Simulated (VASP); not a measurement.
Method: PBE GGA, VASP's PBE PAW potentials (set 64) (plane waves; VASP).

VASP input:

POSCAR:
```
MnSb
6.200660
  0.0000000000   0.5000000000   0.5000000000
  0.5000000000   0.0000000000   0.5000000000
  0.5000000000   0.5000000000   0.0000000000
Sb Mn
1 1
Direct
  0.2500000000   0.2500000000   0.2500000000
  0.0000000000   0.0000000000   0.0000000000
```

**INCAR**
```
LWAVE=F
GGA=PE
LASPH=T   ! aspherical one-centre terms
NELM=100   ! most electronic steps
ISMEAR=1   ! Methfessel-Paxton
SYSTEM=MnSb
SIGMA=0.1   ! width (eV)
ISIF=2
LCHARG=F
LREAL=F
ENCUT=400
PREC=Accurate
ALGO=Normal
ISPIN=2
EDIFF=1E-6   ! SCF stop (eV)
MAGMOM=0.0 4.0
LMAXMIX=4   ! l cut-off of mixed one-centre charges
NUPDOWN=4
LORBIT=10
```

**KPOINTS**
```
kpoints
0
gamma
 9 9 9
0 0 0
```

POTCAR, in this order: Sb Mn_pv (PBE.64 set). Program: vasp_std.

Output

**OSZICAR**
```
       N       E                     dE             d eps       ncg     rms          rms(c)
DAV:   1     0.773206792759E+02    0.77321E+02   -0.89922E+03  2588   0.902E+02
DAV:   2    -0.107420451491E+02   -0.88063E+02   -0.85565E+02  2212   0.236E+02
DAV:   3    -0.134991669295E+02   -0.27571E+01   -0.27444E+01  2639   0.491E+01
DAV:   4    -0.135363795232E+02   -0.37213E-01   -0.37206E-01  2311   0.571E+00
DAV:   5    -0.135376059716E+02   -0.12264E-02   -0.12264E-02  2851   0.105E+00    0.101E+01
DAV:   6    -0.138798290025E+02   -0.34222E+00   -0.15796E+01  2107   0.507E+01    0.163E+01
DAV:   7    -0.121949810180E+02    0.16848E+01   -0.55167E+00  2121   0.339E+01    0.505E+00
DAV:   8    -0.122776043000E+02   -0.82623E-01   -0.22971E-01  2163   0.397E+00    0.195E+00
DAV:   9    -0.122685489074E+02    0.90554E-02   -0.10800E-01  2247   0.347E+00    0.128E+00
DAV:  10    -0.122776452737E+02   -0.90964E-02   -0.16163E-02  2429   0.121E+00    0.752E-01
DAV:  11    -0.122806567589E+02   -0.30115E-02   -0.20870E-03  2345   0.516E-01    0.377E-01
DAV:  12    -0.122816722968E+02   -0.10155E-02   -0.18428E-03  2324   0.450E-01    0.708E-02
DAV:  13    -0.122816700175E+02    0.22793E-05   -0.44654E-04  2418   0.167E-01    0.103E-01
DAV:  14    -0.122817227598E+02   -0.52742E-04   -0.10165E-04  2310   0.116E-01    0.316E-02
DAV:  15    -0.122817323058E+02   -0.95460E-05   -0.21168E-05  2352   0.426E-02    0.821E-03
DAV:  16    -0.122817327733E+02   -0.46750E-06   -0.16677E-06  2064   0.107E-02
   1 F= -.12281733E+02 E0= -.12283039E+02  d E =0.391960E-02  mag=     4.0000
```

### OUTCAR
```
------------------------ aborting loop because EDIFF is reached ----------------------------------------
  FORCE on cell =-STRESS in cart. coord.  units (eV):
  Direction    XX          YY          ZZ          XY          YZ          ZX
  --------------------------------------------------------------------------------------
  Total       -0.2384662     -0.2384662     -0.2384662      0.0000000     -0.0000000     -0.0000000
  in kB       -6.4103788     -6.4103788     -6.4103788      0.0000000     -0.0000000     -0.0000000
  external PRESSURE =      -6.4103788 kB  Pullay stress =       0.0000000 kB
  volume of cell :       59.60
      direct lattice vectors                 reciprocal lattice vectors
     0.000000000  3.100330000  3.100330000    -0.161273155  0.161273155  0.161273155
     3.100330000  0.000000000  3.100330000     0.161273155 -0.161273155  0.161273155
     3.100330000  3.100330000  0.000000000     0.161273155  0.161273155 -0.161273155
 POSITION                                       TOTAL-FORCE (eV/Angst)
 -----------------------------------------------------------------------------------
      1.55017      1.55017      1.55017         0.000000      0.000000      0.000000
      0.00000      0.00000      0.00000        -0.000000     -0.000000     -0.000000
 -----------------------------------------------------------------------------------
    total drift:                               -0.000000     -0.000000     -0.000000
  FREE ENERGIE OF THE ION-ELECTRON SYSTEM (eV)
  ---------------------------------------------------
  free  energy   TOTEN  =       -12.2817327733 eV

  energy  without entropy=      -12.2856523761  energy(sigma->0) =      -12.28303931

 total charge

# of ion       s       p       d       tot
------------------------------------------
    1        1.142   1.330   0.022   2.494
    2        0.316   6.187   4.922  11.425
--------------------------------------------------
tot          1.458   7.517   4.944  13.920

 magnetization (x)

# of ion       s       p       d       tot
------------------------------------------
    1        0.002  -0.187   0.012  -0.173
    2        0.062   0.037   3.803   3.903
--------------------------------------------------
tot          0.064  -0.150   3.816   3.730
```
(Selected blocks of OUTCAR.)

The moments were started parallel, and other spin orders were not tried in this run.

The structure was generated: MnSb was put into the zincblende type (F-43m), which need not be its known phase. The cell was not relaxed at this level. The run is one of a series of settings (NUPDOWN = 4 against the base run), some of them coarse on purpose.
